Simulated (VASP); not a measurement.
Method: PBEsol GGA, VASP's PBE PAW potentials (set 64) (plane waves; VASP).

Input for VASP

### KPOINTS
```
Automatic mesh
0
Gamma
9 9 5
0 0 0
```

File POSCAR:
```
AlN
1.0
  1.5409249875  -2.6689603632   0.0000000000
  1.5409249875   2.6689603632   0.0000000000
  0.0000000000   0.0000000000   4.9333826270
Al N
2 2
Direct
  0.6666670000   0.3333330000   0.5000242274
  0.3333330000   0.6666670000   0.0000242274
  0.6666670000   0.3333330000   0.8819757726
  0.3333330000   0.6666670000   0.3819757726
```

INCAR:
```
SYSTEM = AlN
PREC = Accurate; ENCUT = 620; LREAL = F
LASPH = T
EDIFF = 1E-6; NELM = 100; ALGO = Normal
ISMEAR = 0; SIGMA = 0.05
GGA = PS
IBRION = 2; NSW = 40; ISIF = 4
EDIFFG = -0.005
LWAVE = F; LCHARG = F
```

POTCAR, in this order: Al N (PBE.64 set). Program: vasp_std.

The run wrote:

**OUTCAR**
```
 ion  position               nearest neighbor table
   1  0.667  0.333  0.500-   4 1.87   4 1.87   4 1.87   3 1.88   2 3.04   2 3.04   2 3.04   2 3.04
                             2 3.04   2 3.04
   2  0.333  0.667  0.000-   3 1.87   3 1.87   3 1.87   4 1.88   1 3.04   1 3.04   1 3.04   1 3.04
                             1 3.04   1 3.04
   3  0.667  0.333  0.882-   2 1.87   2 1.87   2 1.87   1 1.88
   4  0.333  0.667  0.382-   1 1.87   1 1.87   1 1.87   2 1.88
  LATTYP: Found a hexagonal cell.
 ALAT       =     3.0818499700
 C/A-ratio  =     1.6007861106
 Subroutine PRICEL returns:
 Original cell was already a primitive cell.
 Subroutine GETGRP returns: Found 12 space group operations
The static configuration has the point symmetry C_3v.
 The point group associated with its full space group is C_6v.
The dynamic configuration has the point symmetry C_3v.
 Subroutine INISYM returns: Found 12 space group operations
 Subroutine IBZKPT returns following result:
 Found     36 irreducible k-points:

 Following reciprocal coordinates:
            Coordinates               Weight
  0.000000  0.000000  0.000000      1.000000
  0.111111 -0.000000  0.000000      6.000000
  0.222222 -0.000000  0.000000      6.000000
...
```

OSZICAR:
```
       N       E                     dE             d eps       ncg     rms          rms(c)
DAV:   1     0.605452361435E+02    0.60545E+02   -0.84319E+03   864   0.138E+03
DAV:   2    -0.312820822901E+02   -0.91827E+02   -0.85874E+02  1264   0.256E+02
DAV:   3    -0.358230246032E+02   -0.45409E+01   -0.45236E+01  1128   0.624E+01
DAV:   4    -0.358621888691E+02   -0.39164E-01   -0.39149E-01  1024   0.660E+00
DAV:   5    -0.358627019842E+02   -0.51312E-03   -0.51310E-03  1096   0.768E-01    0.119E+01
DAV:   6    -0.313567576456E+02    0.45059E+01   -0.15374E+01  1052   0.319E+01    0.428E+00
DAV:   7    -0.313272609273E+02    0.29497E-01   -0.62929E-01   976   0.676E+00    0.286E+00
DAV:   8    -0.312953968695E+02    0.31864E-01   -0.77146E-02  1012   0.308E+00    0.447E-01
DAV:   9    -0.312910336734E+02    0.43632E-02   -0.16677E-02  1100   0.100E+00    0.236E-01
DAV:  10    -0.312913296949E+02   -0.29602E-03   -0.13522E-03  1016   0.314E-01    0.151E-01
DAV:  11    -0.312912473576E+02    0.82337E-04   -0.21998E-04  1016   0.125E-01    0.289E-02
DAV:  12    -0.312912473676E+02   -0.10014E-07   -0.40325E-06  1032   0.232E-02
   1 F= -.31291247E+02 E0= -.31291247E+02  d E =-.312912E+02
       N       E                     dE             d eps       ncg     rms          rms(c)
DAV:   1    -0.312914462044E+02   -0.19885E-03   -0.80455E-03   864   0.864E-01    0.509E-02
DAV:   2    -0.312913879688E+02    0.58236E-04   -0.76345E-05  1096   0.857E-02    0.287E-02
DAV:   3    -0.312913583085E+02    0.29660E-04   -0.46304E-05  1076   0.606E-02    0.192E-03
DAV:   4    -0.312913585734E+02   -0.26492E-06   -0.33109E-06   924   0.179E-02
   2 F= -.31291359E+02 E0= -.31291359E+02  d E =-.111206E-03
       N       E                     dE             d eps       ncg     rms          rms(c)
DAV:   1    -0.312913944485E+02   -0.36140E-04   -0.20278E-03   864   0.434E-01    0.254E-02
DAV:   2    -0.312913796314E+02    0.14817E-04   -0.19414E-05  1100   0.431E-02    0.143E-02
DAV:   3    -0.312913719976E+02    0.76338E-05   -0.11808E-05  1068   0.305E-02    0.956E-04
DAV:   4    -0.312913720522E+02   -0.54602E-07   -0.75014E-07   460   0.887E-03
   3 F= -.31291372E+02 E0= -.31291372E+02  d E =-.124685E-03
       N       E                     dE             d eps       ncg     rms          rms(c)
DAV:   1    -0.312913710938E+02    0.90374E-06   -0.18539E-02   864   0.126E+00    0.190E-02
DAV:   2    -0.312913890237E+02   -0.17930E-04   -0.26320E-04  1008   0.144E-01    0.128E-02
DAV:   3    -0.312913836345E+02    0.53892E-05   -0.53421E-06  1016   0.268E-02    0.621E-03
DAV:   4    -0.312913826320E+02    0.10026E-05   -0.60860E-06   880   0.225E-02    0.201E-03
DAV:   5    -0.312913826495E+02   -0.17542E-07   -0.68932E-07   432   0.864E-03
   4 F= -.31291383E+02 E0= -.31291383E+02  d E =-.105974E-04
       N       E                     dE             d eps       ncg     rms          rms(c)
DAV:   1    -0.312913989835E+02   -0.16352E-04   -0.35301E-03   864   0.551E-01    0.803E-03
DAV:   2    -0.312914024650E+02   -0.34815E-05   -0.50023E-05  1008   0.628E-02    0.570E-03
DAV:   3    -0.312914014524E+02    0.10126E-05   -0.89515E-07   600   0.116E-02    0.283E-03
DAV:   4    -0.312914012876E+02    0.16476E-06   -0.12845E-06   432   0.109E-02
   5 F= -.31291401E+02 E0= -.31291401E+02  d E =-.292355E-04
```

OUTCAR:
```
------------------------ aborting loop because EDIFF is reached ----------------------------------------
  FORCE on cell =-STRESS in cart. coord.  units (eV):
  Direction    XX          YY          ZZ          XY          YZ          ZX
  --------------------------------------------------------------------------------------
  Total        1.6193183      1.6193183      1.6205609      0.0000000      0.0000000      0.0000000
  in kB       63.9358417     63.9358414     63.9849045      0.0000000      0.0000000      0.0000000
  external PRESSURE =      63.9521959 kB  Pullay stress =       0.0000000 kB
  volume of cell :       40.58
      direct lattice vectors                 reciprocal lattice vectors
     1.542235697 -2.671230578  0.000000000     0.324204660 -0.187179648 -0.000000000
     1.542235697  2.671230578 -0.000000000     0.324204660  0.187179648  0.000000000
     0.000000000 -0.000000000  4.925000662     0.000000000  0.000000000  0.203045658
  FREE ENERGIE OF THE ION-ELECTRON SYSTEM (eV)
  ---------------------------------------------------
  free  energy   TOTEN  =       -31.2914012876 eV

  energy  without entropy=      -31.2914012876  energy(sigma->0) =      -31.29140129

 reached required accuracy - stopping structural energy minimisation
```
(Selected blocks of OUTCAR.)

File CONTCAR:
```
AlN
   1.00000000000000
     1.5422356969265438   -2.6712305779346761    0.0000000000000000
     1.5422356969265438    2.6712305779346761   -0.0000000000000000
     0.0000000000000000   -0.0000000000000000    4.9250006623591238
  Al              N
     2     2
Direct
     0.6666669999999968    0.3333330000000032    0.4996617678548509
     0.3333330000000032    0.6666669999999968    0.9996617678548509
     0.6666669999999968    0.3333330000000032    0.8823382321451470
     0.3333330000000032    0.6666669999999968    0.3823382321451470
```

The compound is AlN in the wurtzite structure. This cell is one point of a volume scan, at 0.97 of the reference volume. Symmetry was kept, so distortions that lower it aren't found.
